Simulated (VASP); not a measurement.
# Ag in VASP: single point with LDA

Aim: the single point of Ag with LDA.

All numbers are computed with VASP 6.6.1; they aren't measurements. Logs are shortened: lines on timing, memory, paths and dates and some standing lists are left out, and cuts for length are marked.

## 1. The cell of the first run

The cell holds a slab with vacuum, 4 atoms: a = 2.892 Å, b = 2.892 Å, c = 24.135 Å, α = 90.00°, β = 90.00°, γ = 90.00°.

## 2. Single point, LDA

File INCAR:

```
SYSTEM = Ag
PREC = Accurate ; ENCUT = 520
EDIFF = 1E-7 ; ISMEAR = -1
SIGMA = 0.1 ; LREAL = .FALSE.
LASPH = .TRUE. ; NELM = 100
ALGO = Normal ; ISIF = 2
LWAVE = .FALSE. ; LCHARG = .TRUE.
LDIPOL = .TRUE. ; IDIPOL = 3
DIPOL = 0.5 0.5 0.496 ; GGA = CA
LELF = .TRUE. ; LVHAR = .TRUE.
LVACPOTAV = .TRUE. ; NBANDS = 30
```

File KPOINTS:

```
regular mesh
0
G
  10 10 1
  0 0 0
```

File POSCAR:

```
Ag
1.0
    2.8920667351      0.0000000000      0.0000000000
    0.0000000000      2.8920667351      0.0000000000
    0.0000000000      0.0000000000     24.1350000000
Ag
4
Direct
    0.5000000000      0.5000000000      0.3729024239
    0.0000000000      0.0000000000      0.4576341413
    0.5000000000      0.5000000000      0.5379194481
    0.0000000000      0.0000000000      0.6161521134
```

Potentials or basis: VASP PAW LDA potentials, release 64 (Ag).

Command:

```
$ cat potpaw_LDA.64/Ag/POTCAR > POTCAR
$ mpirun -np 1 vasp_std > vasp.out
```

OUTCAR:

```text
SYSTEM = Ag
   PREC = Accurate
   ENCUT = 520
   EDIFF = 1E-7
   ISMEAR = -1
   LREAL = .FALSE.
   LASPH = .TRUE.
   NELM = 100
   ISIF = 2
   GGA = CA

 ion  position               nearest neighbor table
   1  0.500  0.500  0.373-   2 2.89   2 2.89   2 2.89   2 2.89
   2  0.000  0.000  0.458-   3 2.82   3 2.82   3 2.82   3 2.82   1 2.89   1 2.89   1 2.89   1 2.89

   3  0.500  0.500  0.538-   4 2.78   4 2.78   4 2.78   4 2.78   2 2.82   2 2.82   2 2.82   2 2.82

   4  0.000  0.000  0.616-   3 2.78   3 2.78   3 2.78   3 2.78

  LATTYP: Found a simple tetragonal cell.
 ALAT       =     2.8920667351
 C/A-ratio  =     8.3452431118

  Lattice vectors:

 A1 = (   2.8920667351,   0.0000000000,   0.0000000000)
 A2 = (   0.0000000000,   2.8920667351,   0.0000000000)
 A3 = (   0.0000000000,   0.0000000000,  24.1350000000)

Analysis of symmetry for initial positions (statically):
=====================================================================
 Subroutine PRICEL returns:
 Original cell was already a primitive cell.

 Routine SETGRP: Setting up the symmetry group for a
 simple tetragonal supercell.

 Subroutine GETGRP returns: Found  8 space group operations
 (whereof  8 operations were pure point group operations)
 out of a pool of 16 trial point group operations.

The static configuration has the point symmetry C_4v.

Analysis of symmetry for dynamics (positions and initial velocities):
=====================================================================
 Subroutine PRICEL returns:
 Original cell was already a primitive cell.

 Routine SETGRP: Setting up the symmetry group for a
 simple tetragonal supercell.

 Subroutine GETGRP returns: Found  8 space group operations
 (whereof  8 operations were pure point group operations)
 out of a pool of 16 trial point group operations.

The dynamic configuration has the point symmetry C_4v.

 Subroutine INISYM returns: Found  8 space group operations
 (whereof  8 operations are pure point group operations),
 and found     1 'primitive' translations

----------------------------------------------------------------------------------------

                                     Primitive cell

  volume of cell :     201.8663

  direct lattice vectors                    reciprocal lattice vectors
[... 88 lines left out ...]
   LREAL  =      F    real-space projection
   EDIFFG = 0.1E-05   stopping-criterion for IOM
   NSW    =      0    number of steps for IOM
   IBRION =     -1    ionic relax: 0-MD 1-quasi-New 2-CG
   NFREE  =      0    steps in history (QN), initial steepest desc. (CG)
   ISIF   =      2    stress and relaxation
   ISYM   =      2    0-nonsym 1-usesym 2-fastsym
   POTIM  = 0.5000    time-step for ionic-motion
   TEBEG  =    0.0;   TEEND  =   0.0 temperature during run
   PSTRESS=    0.0 pullay stress
   NELECT =      44.0000    total number of electrons
   NUPDOWN=      -1.0000    fix difference up-down
   EMIN   =  10.00;   EMAX   =-10.00  energy-range for DOS
   EFERMI =   0.00;   METHOD = LEGACY
   ISMEAR =    -1;   SIGMA  =   0.10  broadening in eV -4-tet -1-fermi 0-gaus
   EFERMI_NEDOS =   21; number of points for ismear=-14 and -15
   IALGO  =     38    algorithm
   IMIX   =      4    mixing-type and parameters
     AMIX     =   0.40;   BMIX     =  1.00
     AMIX_MAG =   1.60;   BMIX_MAG =  1.00
  volume/ion in A,a.u.               =      50.47       340.57
  Fermi-wavevector in a.u.,A,eV,Ry     =   0.985230  1.861815 13.206885  0.970679
  Thomas-Fermi vector in A             =   2.116522
   LORBIT       =      0    0 simple, 1 ext, 2 COOP (PROOUT), +10 PAW based schemes
   GGA     = CA    functional components
   LHFCALC =     F    Hartree Fock is set to
   AEXX    =    0.0000 exact exchange contribution
   IVDW    =     0    specifies the selected vdW correction
   LEPSILON=     F    determine dielectric tensor
   LRPA    =     F    only Hartree local field effects (RPA)
 non-spin polarized calculation
  energy-cutoff  :      520.00
  volume of cell :      201.87
 maximum number of plane-waves:      5489
 NGX is ok and might be reduce to    24
   NGX = 11   NGY = 11   NGZ = 89

 dipolmoment           0.000000      0.000000      0.004907 electrons x Angstroem

 number of electron      43.9999990 magnetization

 dipolmoment           0.000000      0.000000     -0.001636 electrons x Angstroem

 Free energy of the ion-electron system (eV)
  ---------------------------------------------------
  ext. energy  EPLUGINS =         0.00000000
  ---------------------------------------------------
  free energy    TOTEN  =       -13.73533462 eV

  energy without entropy =      -13.70414649  energy(sigma->0) =      -13.71974055

 E-fermi :  -0.2264     XC(G=0):  -4.9448

 val. band max:       -0.2327175963   @ k =   0.5000   0.0000   0.0000
 cond. band min:      -0.1474258779   @ k =   0.5000   0.0000   0.0000
 fundamental gap:      0.0852917185
 Fermi energy:        -0.2263814896

 k-point     1 :       0.0000    0.0000    0.0000
  band No.  band energies     occupation
      1      -7.8601      2.00000
      2      -6.7798      2.00000
      3      -6.6417      2.00000
      4      -6.3449      2.00000
      5      -6.0045      2.00000
      6      -6.0040      2.00000
[... 682 lines left out ...]
     29       6.7412      0.00000
     30       6.7606      0.00000

------------------------ aborting loop because EDIFF is reached ----------------------------------------

  FORCE on cell =-STRESS in cart. coord.  units (eV):
  Direction    XX          YY          ZZ          XY          YZ          ZX
  --------------------------------------------------------------------------------------
  -------------------------------------------------------------------------------------
  Total       -2.9967558     -2.9967558     -0.9901153      0.0000000      0.0000000      0.0000000
  in kB      -23.7847185    -23.7847185     -7.8583695      0.0000000      0.0000000      0.0000000
  external PRESSURE =     -18.4759355 kB  Pullay stress =       0.0000000 kB

 VOLUME and BASIS-vectors are now :
 -----------------------------------------------------------------------------
  energy-cutoff  :      520.00
  volume of cell :      201.87
      direct lattice vectors                 reciprocal lattice vectors
     2.892066735  0.000000000  0.000000000     0.345773487  0.000000000  0.000000000
     0.000000000  2.892066735  0.000000000     0.000000000  0.345773487  0.000000000
     0.000000000  0.000000000 24.135000000     0.000000000  0.000000000  0.041433603

 POSITION                                       TOTAL-FORCE (eV/Angst)
 -----------------------------------------------------------------------------------
      1.44603      1.44603      9.00000        -0.000000      0.000000      0.490048
      0.00000      0.00000     11.04500        -0.000000     -0.000000     -0.502758
      1.44603      1.44603     12.98269        -0.000000     -0.000000      0.002662
      0.00000      0.00000     14.87083         0.000000     -0.000000      0.010048
 -----------------------------------------------------------------------------------
    total drift:                                0.000000      0.000000     -0.000358

  FREE ENERGIE OF THE ION-ELECTRON SYSTEM (eV)
  ---------------------------------------------------
  free  energy   TOTEN  =       -13.7353346177 eV

  energy  without entropy=      -13.7041464873  energy(sigma->0) =      -13.71974055

 vacuum level on the upper side and lower side of the slab         4.338         4.373
```

OSZICAR:

```text
N       E                     dE             d eps       ncg     rms          rms(c)
DAV:   1     0.266417756300E+03    0.26642E+03   -0.19957E+04  1260   0.125E+03
DAV:   2    -0.733854773311E+01   -0.27376E+03   -0.25905E+03  1386   0.271E+02
DAV:   3    -0.147444329963E+02   -0.74059E+01   -0.73313E+01  1434   0.475E+01
[... 18 lines left out ...]
DAV:  22    -0.137353337828E+02   -0.46888E-06   -0.12864E-08   962   0.896E-04    0.646E-05
DAV:  23    -0.137353342096E+02   -0.42682E-06   -0.61636E-09   920   0.167E-04    0.815E-05
DAV:  24    -0.137353344435E+02   -0.23387E-06   -0.15442E-09   932   0.162E-04    0.449E-05
DAV:  25    -0.137353345535E+02   -0.11006E-06   -0.10333E-09   854   0.100E-04    0.315E-05
DAV:  26    -0.137353346177E+02   -0.64200E-07   -0.10051E-09   872   0.144E-04
   1 F= -.13735335E+02 E0= -.13719741E+02  d E =-.311881E-01
```

Run time: 2.5 min. Hardware: 1 thread of Intel Xeon Platinum 8259CL at 2.50GHz (Skylake/Cascade Lake), shared host; peak memory 0.29 GiB.

Results:

```
Free energy            : -13.7353 eV
Largest force          : 0.503 eV/Å
Band gap on the k mesh : zero (bands 22 and 23 overlap by 4.74 eV)
```

Forces in eV/Å, atoms in the order of the input:
```
Ag   0.000  0.000  0.490
Ag   0.000  0.000 -0.503
Ag   0.000  0.000  0.003
Ag   0.000  0.000  0.010
```
